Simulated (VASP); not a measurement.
Take ZnF2 (rutile), without spin-orbit terms, in VASP with PAW potentials, and its band gap.

Task: One run gives 3.43 eV. Which level is it?
A. r2SCAN (own cell)
B. PBE (own cell)
C. SCAN (own cell)

Result: B, PBE (own cell).  The others give 4.21 (r2SCAN (own cell)), 4.13 (SCAN (own cell)).

Only levels that ran to the end are used. Left out are those held back, those with too coarse a band path, GW runs whose mesh misses a band edge, hybrids' fits of cells that aren't cubic and levels without matching references; a question may draw on a part of the rest.

The compound is ZnF2 in the rutile structure.
